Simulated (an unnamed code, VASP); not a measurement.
## Cross-check of NbC (NbC strained to the junction's net) between VASP and the unnamed code

One calculation is typed for both programs; each brings its own data sets. How far apart do they land? The cell is generated by rule, not measured, and may not be a known phase. The structure shown is the end of the unnamed-code relaxation below.

Program: the unnamed code. Level of theory: plane waves, with VASP 6.6.1 beside it; PBE. Results are calculated unless marked as measured.

## 1. The structure

Symmetry: I4/mmm, No. 139, tetragonal system. The conventional cell has a = 3.182 Å, b = 3.182 Å, c = 4.484 Å, α = 90.00°, β = 90.00°, γ = 90.00°. Nearest to C lie 6 Nb at 2.24 to 2.25 Å. Nb has 6 C at 2.24 to 2.25 Å nearest. Farther neighbours are not listed.

## 2. The unnamed code: relaxation, PBE

The unnamed code runs on its default PAW (the set named soft_2) files.

This run makes the geometry at which the two programs are then compared.

File input.yaml:

```yaml
crystal:
  lattice:
    - [3.182, 0.0, 0.0]
    - [0.0, 3.182, 0.0]
    - [0.0, 0.0, 4.4999807112]
  atoms:
    - { symbol: C, position: [0.0, 0.0, 0.0] }
    - { symbol: Nb, position: [0.5, 0.5, 0.0] }
    - { symbol: C, position: [0.5, 0.5, 0.5] }
    - { symbol: Nb, position: [0.0, 0.0, 0.5] }
kpoints:
  mp_grid: { grid: [10, 10, 7] }
scf:
  occupations: { method: fermi_dirac, width: 0.1 }
  max_iter: 150
hamiltonian:
  xc: pbe
relax:
  f_tol: 0.01
  max_steps: 40
  cell: { fix: [a, b, angles] }
```

Launch:

```bash
dft run input.yaml --threads 4 --pin off --max-ram 10240MiB --backend cpu --events-out ev --progress --plain --runs-dir out
```

Numbers of over 12 decimals in the logs are rounded to 6 here.

Log:

```text
Engine: dft, aarch64-unknown-linux-gnu
Pseudopotentials: kind: paw
Pseudopotential: C, paw, valence charge 4, recommended cutoff 420 eV (normal), C.paw
Pseudopotential: Nb, paw, valence charge 13, recommended cutoff 420 eV (normal), Nb.paw
Functional definition: PBE
  parameter kappa = 0.804
  parameter beta = 0.066725
  exchange = pbe_x(kappa = kappa, mu = beta*pi^2/3)
  correlation = pbe_c(beta = beta)
Crystal: 4 atoms, lattice volume = 45.563 Å³
Basis set: ecut = 420 eV, 903 PW (Γ), exchange–correlation on 48×48×64 points (8 copies of the dense FFT grid, shifted against one another)
Bands: 21, of which v1, the nominal top of the filled ones, is band 17 counted from 1 (16 counted from 0)
Symmetry: 32 space group operations
Space group: I4/mmm (ITA 139), of the structure as read, at distance tolerance 1.8e-5 Å
k-points: 84 of 700
Non-local potential: C, projectors of the file, l = 0: 2, l = 1: 2, l = 2: 1
Non-local potential: Nb, projectors of the file, l = 0: 3, l = 1: 2, l = 2: 2, l = 3: 1
PAW form: soft (Blöchl's): semilocal exchange-correlation on the pseudo side does not see the compensation charge
PAW one-centre angular grid: C, 110 points (default); XC on 64 Gauss nodes
PAW one-centre angular grid: Nb, 590 points (default); XC on 64 Gauss nodes
Initial density: superposition of atomic densities (neutral atoms: chi_scale 0, normalization atom), corrected by the library's trained network
Initial wavefunctions: pseudopotential atomic-orbital guess
Functional: x = pbe(κ = 0.804, μ = 0.219515), c = pbe(β = 0.066725)
SCF iter   1: F=—  HF=-9608.661211 eV  |F-HF|=—  |Δ(HF+E_count)|=         —  Δρ=4.71e-3  dr2=1.29e-2  ethr=1.77e-3  ⟨swp⟩=5.2  Hψ=17292  notcnv=0  defer=10
automatic band count: the SCF goes on with 25 bands, as 21 were too few: the levels above may hold too much charge
preconditioner: auto → Kerker (q_TF=auto, 2.598 Å⁻¹)  [metal: Δε(μ)=0.069 eV  Ē_g=8.809 eV  σ=0.100 eV  W_gap=0.17  n_scr=14 (ndim 8)  ℏωp=23.3 eV  f_vac=0.000  D(μ)=1.14/eV (n_scr^D=6)]
SCF iter   2: F=—  HF=-9608.658772 eV  |F-HF|=—  |Δ(HF+E_count)|=   2.44e-3  Δρ=2.69e-3  dr2=4.26e-3  ethr=3.79e-5  ⟨swp⟩=1.1  Hψ=2780  notcnv=0  defer=6
SCF iter   3: F=—  HF=-9608.657956 eV  |F-HF|=—  |Δ(HF+E_count)|=   8.15e-4  Δρ=2.78e-4  dr2=1.83e-5  ethr=1.25e-5  ⟨swp⟩=2.0  Hψ=2677  notcnv=0  defer=6
SCF iter   4: F=—  HF=-9608.657939 eV  |F-HF|=—  |Δ(HF+E_count)|=   1.76e-5  Δρ=7.77e-5  dr2=2.96e-6  ethr=5.37e-8  ⟨swp⟩=2.0  Hψ=2832  notcnv=0  defer=6
SCF iter   5: F=—  HF=-9608.657939 eV  |F-HF|=—  |Δ(HF+E_count)|=   2.90e-7  Δρ=1.99e-5  dr2=1.87e-7  ethr=8.71e-9  ⟨swp⟩=2.2  Hψ=2417  notcnv=0  defer=6
SCF iter   6: F=-9608.657938 eV  HF=-9608.657938 eV  |F-HF|=2.11e-9  |Δ(HF+E_count)|=   3.05e-8  Δρ=2.32e-6  dr2=2.99e-9  ethr=2.94e-10  ⟨swp⟩=4.0  Hψ=5935  notcnv=0
SCF 1 converged in 6 iterations: F = -9608.657938 eV  dr2 = 2.99e-9
  greatest PAW one-centre occupation: 0.998 electrons in one spin orbital (limit 2), on the Nb atom at site 3 (counted from 0), in its partial waves of l = 0
relax step   1: F+E_penalty+E_count = -9608.65793847 eV  Δ(F+E_penalty+E_count) = +0.000e0 eV  max|allowed force component| = 4.324e-29 eV/Å  Δτ_max = 0.0000 Å  P = -2.916 GPa  Ω = 45.563 Å³  fix = [a, b, alpha, beta, gamma]  reactions: a -3.203, b -3.203 GPa  (6 SCF iters, dr2 threshold 1.00e-7 eV, accepted)
[...]
relax step   2: F+E_penalty+E_count = -9608.65933502 eV  Δ(F+E_penalty+E_count) = -1.397e-3 eV  max|allowed force component| = 2.687e-29 eV/Å  Δτ_max = 0.0000 Å  P = -1.668 GPa  Ω = 45.371 Å³  energy of the carried Pulay correction = +2.745e-4 eV  fix = [a, b, alpha, beta, gamma]  reactions: a -2.749, b -2.749 GPa  (6 SCF iters, dr2 threshold 4.00e-7 eV, accepted)
[...]
relax step   3: F+E_penalty+E_count = -9608.65933761 eV  Δ(F+E_penalty+E_count) = -2.591e-6 eV  max|allowed force component| = 2.781e-29 eV/Å  Δτ_max = 0.0000 Å  P = -1.889 GPa  Ω = 45.404 Å³  energy of the carried Pulay correction = +2.267e-4 eV  fix = [a, b, alpha, beta, gamma]  reactions: a -2.829, b -2.829 GPa  (6 SCF iters, dr2 threshold 4.00e-7 eV, accepted)
[...]
relax step   4: F+E_penalty+E_count = -9608.65911815 eV  Δ(F+E_penalty+E_count) = +2.195e-4 eV  max|allowed force component| = 5.325e-30 eV/Å  Δτ_max = 0.0000 Å  P = -1.894 GPa  Ω = 45.404 Å³  fix = [a, b, alpha, beta, gamma]  reactions: a -2.832, b -2.832 GPa  stress off target by 1.86e-2 GPa on what of the cell is left free  SCF on the basis re-selected at this cell (its energy is not comparable with the rows above)  (8 SCF iters)
basis re-selected at this cell: Δ(F+E_penalty+E_count) = +2.195e-4 eV, ΔP = -0.005 GPa vs the last step (what re-selecting the basis moved, of the pressure what is left beyond the Pulay correction that the steps carried, after the strain that the cell walked since its last selection, with what the two solves' SCF thresholds leave and, on support functions, any second-order correction that the steps lacked; it is no measure of the basis error at this ecutwfc). The dense FFT grid was sized anew with the basis: this SCF ran on 24×24×30 points, the steps before it on 24×24×32, so part of this shift can come from that change (see relax.cell in the input reference). [rest of the remark cut]
SCF converged after 8 iterations
Free energy (F): -9608.659118 eV
Harris-Foulkes:  -9608.659118 eV  (|F-HF|=0.00e0)
Internal energy: -9608.617497 eV  (E = F + TS)
E sigma→0 (E₀):  -9608.638308 eV
Entropy (-TS):   -0.041621 eV (-10.405 meV/atom)
Fermi energy:    18.409260 eV
--- Per-component energies (eV) ---
  E_band       = -77.165616
  E_kinetic    = 966.695828
  E_local      = -1422.202915  (includes V_loc(G=0)·N_el)
  E_nonlocal   = 287.405575
  E_hartree    = 432.014882
  E_xc         = -449.643592
  E_vxc        = -548.385695  (∫ρ·V_xc dr)
  E_paw        = -6342.495270  (= ΣΔE_a)
  E_vpaw       = -224.708208  (= ΣTr[D̂ρ^β])
  E_aug_tail   = 0.000037  (compensation charges beyond the density's cutoff)
  E_ewald      = -3080.392041
  E_smearing   = -0.041621  (= −TS)
  E_closure    = 0.000000  (closes the sum)
  Σ components = -9608.659118   (vs F -9608.659118, Δ=0.00e0)
--- Forces (eV/Å), atoms counted from 1 ---
  atom   1  C      0.00000000     0.00000000     0.00000000
  atom   2  Nb     0.00000000     0.00000000     0.00000000
  atom   3  C      0.00000000     0.00000000     0.00000000
  atom   4  Nb     0.00000000     0.00000000     0.00000000
  max |Σ_I F_I| component: 1.93e-29 eV/Å
--- Stress (GPa, compression-positive) ---
       -2.832096       0.000000       0.000000
        0.000000      -2.832096       0.000000
        0.000000       0.000000      -0.018559
  P = ⅓ Tr σ = -1.8943 GPa (-18.943 kbar)
--- Relaxed structure (3 steps of the walk, 3 accepted, 1 SCFs on fresh bases) ---
  F+E_penalty+E_count = -9608.65911815 eV   max|allowed force component| = 5.325e-30 eV/Å   (the final SCF, on the basis selected at the relaxed cell)
  cell:  # Å, volume = 45.4041 Å³
    - [3.182, 0, 0.0]
    - [0, 3.182, 0.0]
    - [0.0, 0.0, 4.484298]
  atoms:
    - { symbol: C, position: [0, 0, 0.0] }
    - { symbol: Nb, position: [0.500000, 0.500000, 0.0] }
    - { symbol: C, position: [0.500000, 0.500000, 0.500000] }
    - { symbol: Nb, position: [0, 0, 0.500000] }
```

Run time: 4.7 s. Hardware: 4 threads of Arm Neoverse V1, shared host; peak memory 0.39 GiB.

Reading the cycles: dr2 is the Hartree energy of the density residual (eV), the measure of convergence; HF is the Harris–Foulkes estimate of the energy, which meets the free energy F at convergence.

## 3. VASP: single point, PBE

The same cell, functional, mesh and smearing now go to VASP, with its own data sets.

Lines of VASP's logs that name or quote its potential files are left out.

File INCAR:

```
PREC = Accurate
ENCUT = 520
EDIFF = 1E-6
ISMEAR = -1
SIGMA = 0.1
LREAL = False
LASPH = True
NELM = 60
ALGO = Normal
ISIF = 2
LWAVE = False
LCHARG = False
GGA = PE
NBANDS = 25
```

File POSCAR:

```
NbC
1.0
    3.1820000000      0.0000000000      0.0000000000
    0.0000000000      3.1820000000      0.0000000000
    0.0000000000      0.0000000000      4.4842982565
C Nb
2 2
Direct
    0.0000000000      0.0000000000      0.0000000000
    0.5000000000      0.5000000000      0.5000000000
    0.5000000000      0.5000000000      0.0000000000
    0.0000000000      0.0000000000      0.5000000000
```

File KPOINTS:

```
regular mesh
0
Gamma
  10 10 7
```

The projector-augmented-wave data sets are C and Nb_sv (PBE family, release 64).

Launch:

```bash
mpirun -np 1 vasp_std > vasp.out
```

Log:

```text
[banner, memory and clock lines left out]
POSCAR found type information on POSCAR C Nb
 POSCAR found :  2 types and       4 ions
 LDA part: xc-table for (Slater+PW92), standard interpolation
 POSCAR, INCAR and KPOINTS ok, starting setup
 FFT: planning ... GRIDC
 FFT: planning ... GRID_SOFT
 FFT: planning ... GRID
 WAVECAR not read
 entering main loop
N       E                     dE             d eps       ncg     rms          rms(c)
DAV:   1     0.355701006580E+03    0.35570E+03   -0.18698E+04  4200   0.143E+03
DAV:   2    -0.179233367381E+02   -0.37362E+03   -0.35914E+03  4893   0.536E+02
DAV:   3    -0.469280471086E+02   -0.29005E+02   -0.28262E+02  7648   0.115E+02
DAV:   4    -0.486255904335E+02   -0.16975E+01   -0.16912E+01  6214   0.232E+01
DAV:   5    -0.486787258722E+02   -0.53135E-01   -0.53112E-01  7279   0.408E+00    0.181E+01
DAV:   6    -0.413133275704E+02    0.73654E+01   -0.32463E+01  5967   0.369E+01    0.504E+00
DAV:   7    -0.411160778665E+02    0.19725E+00   -0.20325E+00  6590   0.102E+01    0.323E+00
DAV:   8    -0.411160482942E+02    0.29572E-04   -0.27575E-01  6143   0.336E+00    0.652E-01
DAV:   9    -0.411168034206E+02   -0.75513E-03   -0.29611E-02  6810   0.957E-01    0.533E-01
DAV:  10    -0.411173375488E+02   -0.53413E-03   -0.42750E-03  5369   0.592E-01    0.787E-02
DAV:  11    -0.411173305704E+02    0.69784E-05   -0.43520E-04  6318   0.164E-01    0.231E-02
DAV:  12    -0.411173277422E+02    0.28282E-05   -0.14423E-05  6216   0.384E-02    0.109E-02
DAV:  13    -0.411173268363E+02    0.90587E-06   -0.56603E-06  5567   0.206E-02
   1 F= -.41117327E+02 E0= -.41096498E+02  d E =-.416571E-01
```

Hardware: 1 MPI rank of an x86-64 processor (model not recorded), shared host.

From OUTCAR (step 3):

```text
 ion  position               nearest neighbor table
   1  0.000  0.000  0.000-   4 2.24   4 2.24   3 2.25   3 2.25   3 2.25   3 2.25
   2  0.500  0.500  0.500-   3 2.24   3 2.24   4 2.25   4 2.25   4 2.25   4 2.25
   3  0.500  0.500  0.000-   2 2.24   2 2.24   1 2.25   1 2.25   1 2.25   1 2.25
   4  0.000  0.000  0.500-   1 2.24   1 2.24   2 2.25   2 2.25   2 2.25   2 2.25

   2 primitive cells build up your supercell.

   2 primitive cells build up your supercell.

----------------------------------------------------------------------------------------

  volume of cell :      22.7020

  direct lattice vectors                    reciprocal lattice vectors
    -1.591000000 -1.591000000 -2.242149128    -0.000000000 -0.314267756 -0.223000332
     1.591000000  1.591000000 -2.242149128     0.314267756 -0.000000000 -0.223000332
     1.591000000 -1.591000000  2.242149128     0.314267756 -0.314267756  0.000000000

 Following reciprocal coordinates:
            Coordinates               Weight
  0.000000  0.000000  0.000000      1.000000
  0.100000  0.000000  0.000000      4.000000
  0.200000  0.000000  0.000000      4.000000
  0.300000  0.000000  0.000000      4.000000
  0.400000  0.000000  0.000000      4.000000
  0.500000  0.000000  0.000000      2.000000
  0.100000  0.100000  0.000000      4.000000
  0.200000  0.100000  0.000000      8.000000
  0.300000  0.100000  0.000000      8.000000
  0.400000  0.100000  0.000000      8.000000
  0.500000  0.100000  0.000000      4.000000
[...]
19      13.6498      0.00000
     20      14.4858      0.00000
     21      15.4721      0.00000
     22      15.4727      0.00000
     23      15.4916      0.00000
     24      16.9802      0.00000
     25      17.9494      0.00000

 k-point    17 :       0.4000    0.3000    0.0000
  band No.  band energies     occupation
      1     -43.3577      2.00000
      2     -43.3334      2.00000
      3     -19.7863      2.00000
      4     -19.7465      2.00000
      5     -19.5322      2.00000
      6     -19.4439      2.00000
      7     -19.4050      2.00000
      8     -19.3868      2.00000
      9       0.6140      2.00000
     10       0.8490      2.00000
     11       7.2319      2.00000
     12       7.9092      2.00000
     13       8.0300      2.00000
     14       8.5829      2.00000
     15       8.7554      2.00000
     16      10.1657      2.00000
     17      10.8010      2.00000
     18      12.2729      1.12292
     19      14.2007      0.00000
     20      14.9645      0.00000
     21      15.5346      0.00000
     22      15.6399      0.00000
     23      15.7084      0.00000
     24      16.3198      0.00000
     25      18.4721      0.00000

 k-point    18 :       0.5000    0.3000    0.0000
  band No.  band energies     occupation
      1     -43.3424      2.00000
      2     -43.3424      2.00000
      3     -19.7977      2.00000
      4     -19.7977      2.00000
      5     -19.4649      2.00000
      6     -19.4649      2.00000
      7     -19.4146      2.00000
      8     -19.4146      2.00000
      9       0.7086      2.00000
     10       0.7086      2.00000
     11       7.6085      2.00000
     12       7.6085      2.00000
     13       8.2224      2.00000
     14       8.2224      2.00000
     15       9.5072      2.00000
     16       9.5072      2.00000
     17      11.4833      1.99942
     18      11.4833      1.99942
     19      14.9892      0.00000
     20      14.9892      0.00000
     21      15.6192      0.00000
     22      15.6192      0.00000
     23      15.7750      0.00000
     24      15.7750      0.00000
     25      18.9690      0.00000

 k-point    19 :       0.4000    0.4000    0.0000
  band No.  band energies     occupation
      1     -43.3438      2.00000
      2     -43.3310      2.00000
      3     -19.8334      2.00000
      4     -19.8134      2.00000
      5     -19.4919      2.00000
      6     -19.4521      2.00000
      7     -19.4249      2.00000
      8     -19.4211      2.00000
      9       0.4605      2.00000
     10       0.5692      2.00000
     11       7.7899      2.00000
     12       8.0995      2.00000
     13       8.3324      2.00000
     14       8.4503      2.00000
     15       9.5933      2.00000
     16      10.7783      2.00000
     17      10.7921      2.00000
     18      11.6691      1.99628
     19      14.0823      0.00000
     20      15.2839      0.00000
     21      15.4912      0.00000
     22      15.5450      0.00000
     23      15.6117      0.00000
     24      15.6344      0.00000
     25      18.5723      0.00000

 [... further k-points ...]

------------------------ aborting loop because EDIFF is reached ----------------------------------------

  FORCE on cell =-STRESS in cart. coord.  units (eV):
  Direction    XX          YY          ZZ          XY          YZ          ZX
  --------------------------------------------------------------------------------------
  augment    40.63030    40.63030    40.71400     0.00000     0.00000     0.00000
  -------------------------------------------------------------------------------------
  Total       -0.9228605     -0.9228605     -0.1265128      0.0000000     -0.0000000      0.0000000
  in kB      -32.5650540    -32.5650540     -4.4642682      0.0000000     -0.0000000      0.0000000
  external PRESSURE =     -23.1981254 kB  Pullay stress =       0.0000000 kB

 VOLUME and BASIS-vectors are now :
 -----------------------------------------------------------------------------
  energy-cutoff  :      520.00
  volume of cell :       45.40
      direct lattice vectors                 reciprocal lattice vectors
     3.182000000  0.000000000  0.000000000     0.314267756  0.000000000  0.000000000
     0.000000000  3.182000000  0.000000000     0.000000000  0.314267756  0.000000000
     0.000000000  0.000000000  4.484298256     0.000000000  0.000000000  0.223000332

 POSITION                                       TOTAL-FORCE (eV/Angst)
 -----------------------------------------------------------------------------------
      0.00000      0.00000      0.00000        -0.000000     -0.000000      0.000000
      1.59100      1.59100      2.24215        -0.000000     -0.000000      0.000000
      1.59100      1.59100      0.00000         0.000000      0.000000     -0.000000
      0.00000      0.00000      2.24215        -0.000000     -0.000000      0.000000
 -----------------------------------------------------------------------------------
    total drift:                                0.000000     -0.000000     -0.000000

  FREE ENERGIE OF THE ION-ELECTRON SYSTEM (eV)
  ---------------------------------------------------
  free  energy   TOTEN  =       -41.1173268363 eV

  energy  without entropy=      -41.0756697572  energy(sigma->0) =      -41.09649830

[... 5 further parts left out ...]
```

The run ends at a pressure of -2.32 GPa.

## 4. Side by side

Known differences besides the potentials themselves: the cutoff is 420 eV in the unnamed code and 520 eV in VASP; the unnamed code's pressure holds a Pulay correction, VASP's none. Total energies have different zeros and are not compared.

The two programs side by side:

| quantity | unnamed code | VASP | difference |
| --- | --- | --- | --- |
| pressure (GPa) | -1.89 | -2.32 | +0.43 |

## 5. Results

```
difference in pressure (single point, PBE) : 0.43 GPa
```

What this shows: The difference in pressure is 0.43 GPa (single point, PBE), within the 1 GPa picked in this series as the mark of a large difference. 1 further pair of this series is not shown here. Such differences can come from data sets, numerical settings and the points named under the comparisons, not from the functional's error against experiment.

[Lines on the potential files, build, host, timing and source positions are cut from VASP's logs without a mark.]

[Logs are printed without paths, hosts, clocks, repeated set-up lines and the standing remarks that a program may print on its own settings, such as how far it seeks lower states.]

[Hosts, paths, dates, database ids (printed as entryN), source tags and the programs' standing remarks are cut or masked in the printed files.]

[VASP runs that did not converge can be left out without a line of their own.]
